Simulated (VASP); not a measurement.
# Which native defect does GePd form most easily?

Which native defect is cheapest in GePd, and how does that change with the growth condition? The start is a cell from a database of measured crystal structures.

Method: PBEsol; plane waves and PAW (Pd, Ge), in the first sound run; inputs show where later runs differ, in VASP 6.6.1.

### 1. The host crystal

The structure is orthorhombic, space group Pnma (No. 62). Conventional cell: a = 5.782 Å, b = 3.481 Å, c = 6.259 Å, α = 90.00°, β = 90.00°, γ = 90.00°. Nearest to Pd lie 5 Ge at 2.36 to 2.63 Å. Nearest to Ge lie 5 Pd at 2.36 to 2.63 Å. Farther neighbours are not listed.

### 2. Relaxing the host crystal

First cell and atoms are relaxed at a raised cutoff, so that later runs start from this functional's own cell.

INCAR reads:

```
SYSTEM = GePd
PREC = Accurate
ENCUT = 350
EDIFF = 1E-06
NELM = 120
ISMEAR = 0
SIGMA = 0.05
LREAL = .FALSE.
ALGO = Normal
GGA = PS
NBANDS = 36
LORBIT = 11
LWAVE = .FALSE.
LCHARG = .FALSE.
KPAR = 8
IBRION = 2
NSW = 40
ISIF = 3
EDIFFG = -0.02
POTIM = 0.4
```

POSCAR reads:

```
GePd
1.0
    5.7820000000      0.0000000000      0.0000000000
    0.0000000000      3.4810000000      0.0000000000
    0.0000000000      0.0000000000      6.2590000000
Pd Ge
4 4
Direct
    0.4950000000      0.7500000000      0.3340000000
    0.5050000000      0.2500000000      0.6660000000
    0.0050000000      0.2500000000      0.8340000000
    0.9950000000      0.7500000000      0.1660000000
    0.3100000000      0.7500000000      0.9250000000
    0.6900000000      0.2500000000      0.0750000000
    0.1900000000      0.2500000000      0.4250000000
    0.8100000000      0.7500000000      0.5750000000
```

KPOINTS reads:

```
Automatic mesh
0
Gamma
4 6 3
0 0 0
```

The projector-augmented-wave data sets are Pd and Ge (PBE family, release 64).

On the command line:

```
> mpirun -np 8 vasp_std
```

Log:

```text
[banner, memory and clock lines left out]
running    8 mpi-ranks, on    1 nodes
 distrk:  each k-point on    1 cores,    8 groups
 distr:  one band on    1 cores,    1 groups

 POSCAR found type information on POSCAR PdGe
 POSCAR found :  2 types and       8 ions
|                                                                             |
|           W    W    AA    RRRRR   N    N  II  N    N   GGGG   !!!           |
|           W    W   A  A   R    R  NN   N  II  NN   N  G    G  !!!           |
|           W    W  A    A  R    R  N N  N  II  N N  N  G       !!!           |
|           W WW W  AAAAAA  RRRRR   N  N N  II  N  N N  G  GGG   !            |
|           WW  WW  A    A  R   R   N   NN  II  N   NN  G    G                |
|           W    W  A    A  R    R  N    N  II  N    N   GGGG   !!!           |
|                                                                             |
|     For optimal performance we recommend to set                             |
|       NCORE = 2 up to number-of-cores-per-socket                            |
|     NCORE specifies how many cores store one orbital (NPAR=cpu/NCORE).      |
|     This setting can greatly improve the performance of VASP for DFT.       |
|     The default, NCORE=1 might be grossly inefficient on modern             |
|     multi-core architectures or massively parallel machines. Do your        |
|     Unfortunately you need to use the default for GW and RPA                |
|     calculations (for HF NCORE is supported but not extensively tested      |
|     yet).                                                                   |
|                                                                             |

|                                                                             |
|               ----> ADVICE to this user running VASP <----                  |
|                                                                             |
|     You enforced a specific xc type in the INCAR file but a different       |
|     [... a line on the potential file left out ...]
|     I HOPE YOU KNOW WHAT YOU ARE DOING!                                     |
|                                                                             |

 LDA part: xc-table for (Slater+PW92), standard interpolation
 POSCAR, INCAR and KPOINTS ok, starting setup
 FFT: planning ... GRIDC
 FFT: planning ... GRID_SOFT
 FFT: planning ... GRID
 WAVECAR not read
 entering main loop
       N       E                     dE             d eps       ncg     rms          rms(c)
DAV:   1     0.236383199188E+03    0.23638E+03   -0.20838E+04  1728   0.104E+03
DAV:   2    -0.376556658885E+02   -0.27404E+03   -0.26485E+03  1944   0.248E+02
DAV:   3    -0.485358720929E+02   -0.10880E+02   -0.10708E+02  2060   0.472E+01
DAV:   4    -0.486739931538E+02   -0.13812E+00   -0.13763E+00  1948   0.528E+00
DAV:   5    -0.486758042579E+02   -0.18111E-02   -0.18108E-02  1972   0.638E-01    0.180E+01
DAV:   6    -0.473312576775E+02    0.13445E+01   -0.81770E+00  1816   0.210E+01    0.783E+00
DAV:   7    -0.470368831728E+02    0.29437E+00   -0.12940E+00  1820   0.891E+00    0.482E+00
DAV:   8    -0.469546031252E+02    0.82280E-01   -0.19835E-01  1884   0.250E+00    0.675E-01
DAV:   9    -0.469500783923E+02    0.45247E-02   -0.17455E-02  1856   0.825E-01    0.225E-01
DAV:  10    -0.469497617415E+02    0.31665E-03   -0.32886E-03  1920   0.329E-01    0.504E-02
DAV:  11    -0.469497528217E+02    0.89198E-05   -0.23318E-04  1852   0.808E-02    0.245E-02
DAV:  12    -0.469497577563E+02   -0.49346E-05   -0.11286E-05  1932   0.198E-02    0.884E-03
DAV:  13    -0.469497555923E+02    0.21640E-05   -0.90554E-07   968   0.545E-03    0.148E-03
DAV:  14    -0.469497554729E+02    0.11941E-06   -0.15908E-07   912   0.183E-03
   1 F= -.46949755E+02 E0= -.46948314E+02  d E =-.469498E+02
 curvature:   0.00 expect dE= 0.000E+00 dE for cont linesearch  0.000E+00
 trial: gam= 0.00000 g(F)=  0.106E+01 g(S)=  0.121E+00 ort = 0.000E+00 (trialstep = 0.100E+01)
 search vector abs. value=  0.118E+01
 bond charge predicted
       N       E                     dE             d eps       ncg     rms          rms(c)
DAV:   1    -0.482661131601E+02   -0.13164E+01   -0.22519E+02  1728   0.727E+01    0.702E+00
DAV:   2    -0.476624086313E+02    0.60370E+00   -0.81551E+00  1820   0.212E+01    0.333E+00
DAV:   3    -0.475244902334E+02    0.13792E+00   -0.62148E-01  1836   0.566E+00    0.184E+00
DAV:   4    -0.474863128600E+02    0.38177E-01   -0.14321E-01  1852   0.157E+00    0.327E-01
DAV:   5    -0.474864813113E+02   -0.16845E-03   -0.33921E-03  1952   0.289E-01    0.182E-01
DAV:   6    -0.474861586215E+02    0.32269E-03   -0.18910E-03  1756   0.213E-01    0.301E-02
DAV:   7    -0.474861647181E+02   -0.60966E-05   -0.69378E-05  1912   0.482E-02    0.148E-02
DAV:   8    -0.474861615569E+02    0.31612E-05   -0.18676E-05  1828   0.240E-02    0.429E-03
DAV:   9    -0.474861619532E+02   -0.39634E-06   -0.91478E-07   896   0.649E-03
   2 F= -.47486162E+02 E0= -.47484166E+02  d E =-.536406E+00
[... from here on, the cycles between the ionic steps are left out ...]
   3 F= -.47486214E+02 E0= -.47484207E+02  d E =-.536458E+00
   4 F= -.47630803E+02 E0= -.47628901E+02  d E =-.144589E+00
   5 F= -.47642482E+02 E0= -.47640531E+02  d E =-.156268E+00
   6 F= -.47655168E+02 E0= -.47653171E+02  d E =-.126859E-01
   7 F= -.47663237E+02 E0= -.47661500E+02  d E =-.207556E-01
   8 F= -.47663283E+02 E0= -.47661538E+02  d E =-.208018E-01
   9 F= -.47665300E+02 E0= -.47663437E+02  d E =-.201620E-02
  10 F= -.47666142E+02 E0= -.47664121E+02  d E =-.285837E-02
  11 F= -.47666511E+02 E0= -.47664522E+02  d E =-.322793E-02
  12 F= -.47667410E+02 E0= -.47665402E+02  d E =-.898436E-03
  13 F= -.47667457E+02 E0= -.47665447E+02  d E =-.945175E-03
 curvature:  -0.92 expect dE=-0.155E-03 dE for cont linesearch -0.137E-09
 trial: gam= 0.06342 g(F)=  0.128E-03 g(S)=  0.409E-04 ort = 0.954E-06 (trialstep = 0.624E+00)
 search vector abs. value=  0.193E-03
 bond charge predicted
       N       E                     dE             d eps       ncg     rms          rms(c)
DAV:   1    -0.476675539134E+02   -0.96673E-04   -0.10760E-02  1728   0.459E-01    0.259E-02
DAV:   2    -0.476675521538E+02    0.17597E-05   -0.17347E-04  1892   0.743E-02    0.134E-02
DAV:   3    -0.476675475730E+02    0.45808E-05   -0.82271E-06  1912   0.165E-02    0.680E-03
DAV:   4    -0.476675463307E+02    0.12423E-05   -0.29076E-06  1220   0.103E-02    0.234E-03
DAV:   5    -0.476675462805E+02    0.50183E-07   -0.40049E-07   868   0.398E-03
  14 F= -.47667546E+02 E0= -.47665541E+02  d E =-.896967E-04
 trial-energy change:   -0.000090  1 .order   -0.000091   -0.000105   -0.000076
 step:   2.2513(harm=  2.2513)  dis= 0.00192  next Energy=   -47.667646 (dE=-0.190E-03)
 reached required accuracy - stopping structural energy minimisation
```

Elapsed: 43 s, on 8 MPI ranks of Intel Xeon 6975P-C (Granite Rapids), shared host; peak memory 1.9 GiB; 5.6 min of CPU time.

The logs omit lines about the potential files and the build; timing stands in the text.

OUTCAR, selected parts (step 2):

```text
ion  position               nearest neighbor table
   1  0.495  0.750  0.334-   8 2.36   7 2.54   7 2.54   6 2.63   6 2.63   2 2.71   2 2.71   5 2.77
                             4 3.08   4 3.08
   2  0.505  0.250  0.666-   7 2.36   8 2.54   8 2.54   5 2.63   5 2.63   1 2.71   1 2.71   6 2.77
                             3 3.08   3 3.08
   3  0.005  0.250  0.834-   6 2.36   5 2.54   5 2.54   8 2.63   8 2.63   4 2.71   4 2.71   7 2.77
                             2 3.08   2 3.08
   4  0.995  0.750  0.166-   5 2.36   6 2.54   6 2.54   7 2.63   7 2.63   3 2.71   3 2.71   8 2.77
                             1 3.08   1 3.08
   5  0.310  0.750  0.925-   4 2.36   3 2.54   3 2.54   2 2.63   2 2.63   1 2.77
   6  0.690  0.250  0.075-   3 2.36   4 2.54   4 2.54   1 2.63   1 2.63   2 2.77
   7  0.190  0.250  0.425-   2 2.36   1 2.54   1 2.54   4 2.63   4 2.63   3 2.77
   8  0.810  0.750  0.575-   1 2.36   2 2.54   2 2.54   3 2.63   3 2.63   4 2.77

  LATTYP: Found a simple orthorhombic cell.
 ALAT       =     3.4810000000
 B/A-ratio  =     1.6610169492
 C/A-ratio  =     1.7980465384

 Subroutine GETGRP returns: Found  8 space group operations
 (whereof  2 operations were pure point group operations)

The static configuration has the point symmetry S_2 .
 The point group associated with its full space group is D_2h.

 Found     24 irreducible k-points:

   k-points           NKPTS =     24   k-points in BZ     NKDIM =     24   number of bands    NBANDS=     36

   dimension x,y,z NGX =    36 NGY =   24 NGZ =   40
   dimension x,y,z NGXF=    72 NGYF=   48 NGZF=   80

   ENCUT  =  350.0 eV  25.72 Ry    5.07 a.u.   8.82  5.31  9.55*2*pi/ulx,y,z

   NELECT =      56.0000    total number of electrons

 k-points in reciprocal lattice and weights: Automatic mesh
   0.00000000  0.00000000  0.00000000       0.014
   0.25000000  0.00000000  0.00000000       0.028
   0.50000000  0.00000000  0.00000000       0.014
   0.00000000  0.16666667  0.00000000       0.028
   0.25000000  0.16666667  0.00000000       0.056
   0.50000000  0.16666667  0.00000000       0.028
   0.00000000  0.33333333  0.00000000       0.028
   0.25000000  0.33333333  0.00000000       0.056
   0.50000000  0.33333333  0.00000000       0.028
[...]
0.25000000  0.50000000  0.33333333       0.056
   0.50000000  0.50000000  0.33333333       0.028

 average (electrostatic) potential at core
       1 -73.0523       2 -73.0523       3 -73.0523       4 -73.0523       5 -28.4711
       6 -28.4711       7 -28.4711       8 -28.4711

 E-fermi :   8.1846

 k-point     1 :       0.0000    0.0000    0.0000
  band No.  band energies     occupation
    ...
     24       5.4693      2.00000
     25       6.0627      2.00000
     26       6.7420      2.00000
     27       6.9880      2.00000
     28       7.7774      2.00000
     29       8.7201      0.00000
     30       9.1792      0.00000
     31      12.0203      0.00000
     32      12.0697      0.00000
     33      12.1422      0.00000
    ...

 k-point     2 :       0.2500    0.0000    0.0000
  band No.  band energies     occupation
    ...
     23       5.4991      2.00000
     24       5.5788      2.00000
     25       5.7325      2.00000
     26       6.2305      2.00000
     27       7.2754      2.00000
     28       8.5248      0.00000
     29       9.4634      0.00000
     30      10.4264      0.00000
     31      10.8299      0.00000
     32      11.6416      0.00000
    ...

 k-point     3 :       0.5000    0.0000    0.0000
  band No.  band energies     occupation
    ...
     22       5.0733      2.00000
     23       5.5624      2.00000
     24       5.5624      2.00000
     25       5.6515      2.00000
     26       5.6515      2.00000
     27       8.7152      0.00000
     28       8.7152      0.00000
     29      10.0957      0.00000
     30      10.0957      0.00000
     31      10.8267      0.00000
    ...

  Total        0.0062849      0.0693538     -0.0254730     -0.0000000      0.0000000      0.0000000
  in kB        0.0795538      0.8778796     -0.3224375     -0.0000000      0.0000000      0.0000000
  external PRESSURE =       0.2116653 kB  Pullay stress =       0.0000000 kB

  energy-cutoff  :      350.00
  volume of cell :      126.57
      direct lattice vectors                 reciprocal lattice vectors
     5.735303435 -0.000000000  0.000000000     0.174358691 -0.000000000  0.000000000
     0.000000000  3.554095507  0.000000000     0.000000000  0.281365540  0.000000000
     0.000000000  0.000000000  6.209553437     0.000000000  0.000000000  0.161042176

 POSITION                                       TOTAL-FORCE (eV/Angst)
 -----------------------------------------------------------------------------------
      2.83834      2.66557      1.92826         0.010523     -0.000000     -0.012339
      2.89696      0.88852      4.28129        -0.010523      0.000000      0.012339
      0.02931      0.88852      5.03304        -0.010523      0.000000     -0.012339
      5.70599      2.66557      1.17651         0.010523     -0.000000      0.012339
      1.80377      2.66557      5.71082         0.010899     -0.000000     -0.004696
      3.93153      0.88852      0.49873        -0.010899      0.000000      0.004696
      1.06388      0.88852      2.60604        -0.010899      0.000000     -0.004696
      4.67143      2.66557      3.60351         0.010899     -0.000000      0.004696
 -----------------------------------------------------------------------------------
    total drift:                               -0.000000      0.000000      0.000000

  FREE ENERGIE OF THE ION-ELECTRON SYSTEM (eV)
  ---------------------------------------------------
  free  energy   TOTEN  =       -47.6675462805 eV

  energy  without entropy=      -47.6635353982  energy(sigma->0) =      -47.66554084

 reached required accuracy - stopping structural energy minimisation

 total charge
# of ion       s       p       d       tot
------------------------------------------
    1        0.482   0.595   8.576   9.653
    2        0.482   0.595   8.576   9.653
    3        0.482   0.595   8.576   9.653
    4        0.482   0.595   8.576   9.653
    5        1.150   1.115   0.102   2.367
    6        1.150   1.115   0.102   2.367
    7        1.150   1.115   0.102   2.367
    8        1.150   1.115   0.102   2.367
--------------------------------------------------
tot          6.528   6.840  34.713  48.081

[... 3 further parts left out ...]
```

CONTCAR:

```
GePd
   1.00000000000000
     5.7353034345831002   -0.0000000000000000    0.0000000000000000
     0.0000000000000000    3.5540955069092006    0.0000000000000000
     0.0000000000000000    0.0000000000000000    6.2095534371359635
  Pd              Ge
     4     4
Direct
     0.4948896687751348    0.7500000000000000    0.3105316518759525
     0.5051103312248655    0.2500000000000000    0.6894683481240473
     0.0051103312248652    0.2500000000000000    0.8105316518759526
     0.9948896687751345    0.7500000000000000    0.1894683481240474
     0.3145038387966392    0.7500000000000000    0.9196829545476556
     0.6854961612033609    0.2500000000000000    0.0803170454523443
     0.1854961612033608    0.2500000000000000    0.4196829545476556
     0.8145038387966391    0.7500000000000000    0.5803170454523444
```

The k-mesh is coarse for a metal. The PAW data sets were made with PBE, which is usual practice but a small mismatch for other functionals. The data set Ge keeps the semicore shell frozen, which is cheaper and a little less accurate. The run keeps the 8 symmetry operations of its start, so it cannot find a distortion of lower symmetry.

The steps of the relaxation:

```csv
step,energy less that of the first step (eV),largest force (eV/Å),pressure (GPa),volume (Å³)
1,0.0000,2.3145,3.68,125.98
2,-0.5364,0.5760,-5.62,131.32
3,-0.5365,0.5664,-5.67,131.37
4,-0.6810,0.2350,2.34,124.39
5,-0.6927,0.1734,0.39,125.80
6,-0.7054,0.1246,0.27,126.01
7,-0.7135,0.1095,0.10,126.36
8,-0.7135,0.1059,0.11,126.34
9,-0.7155,0.0745,-0.11,126.56
10,-0.7164,0.0392,-0.68,127.13
11,-0.7168,0.0300,-0.50,126.93
12,-0.7177,0.0245,-0.08,126.64
13,-0.7177,0.0232,0.03,126.57
14,-0.7178,0.0162,0.02,126.57
```

```csv
"conventional cell, symmetrised",before,after,change
a (Å),5.782,5.735,-0.8 %
b (Å),3.481,3.554,+2.1 %
c (Å),6.259,6.210,-0.8 %
volume (Å³/atom),15.75,15.82,+0.5 %
```

The atoms that moved most (Å, as changes of fractional coordinates times the final cell):

```csv
atom,dx,dy,dz,length
Pd1,-0.001,0.000,-0.146,0.146
Pd4,-0.001,0.000,0.146,0.146
Pd2,0.001,0.000,0.146,0.146
Pd3,0.001,0.000,-0.146,0.146
Ge5,0.026,0.000,-0.033,0.042
Ge8,0.026,0.000,0.033,0.042
Ge7,-0.026,0.000,-0.033,0.042
Ge6,-0.026,0.000,0.033,0.042
```

The relaxed structure:

```xyz
8
Lattice="5.7353 0.0000 0.0000 0.0000 3.5541 0.0000 0.0000 0.0000 6.2096" Properties=species:S:1:pos:R:3 pbc="T T T"
Pd    2.8383    2.6656    1.9283
Pd    2.8970    0.8885    4.2813
Pd    0.0293    0.8885    5.0330
Pd    5.7060    2.6656    1.1765
Ge    1.8038    2.6656    5.7108
Ge    3.9315    0.8885    0.4987
Ge    1.0639    0.8885    2.6060
Ge    4.6714    2.6656    3.6035
```

Numbers from this step:

- electronic cycles: 99
- electrons: 56
- free energy (TOTEN): -47.67 eV
- energy at zero smearing: -47.67 eV
- Fermi energy: 8.185 eV
- labelled metallic, from the levels on this mesh: yes

The run ended after 14 ionic steps, 0.718 eV below its first step, once forces and stress met EDIFFG = -0.02.

(Continued in part 2 of 7.)

[Lines on the potential files, build, host, timing and source positions are cut from VASP's logs without a mark.]

[Logs are printed without paths, hosts, clocks, repeated set-up lines and the standing remarks that a program may print on its own settings, such as how far it seeks lower states.]

[Hosts, paths, dates, database ids (printed as entryN), source tags and the programs' standing remarks are cut or masked in the printed files.]

[In band tables of VASP the shares of atoms and orbitals are scaled to a sum of 1 inside the atoms' spheres.]

[Runs that stopped without an error message from VASP are left out.]
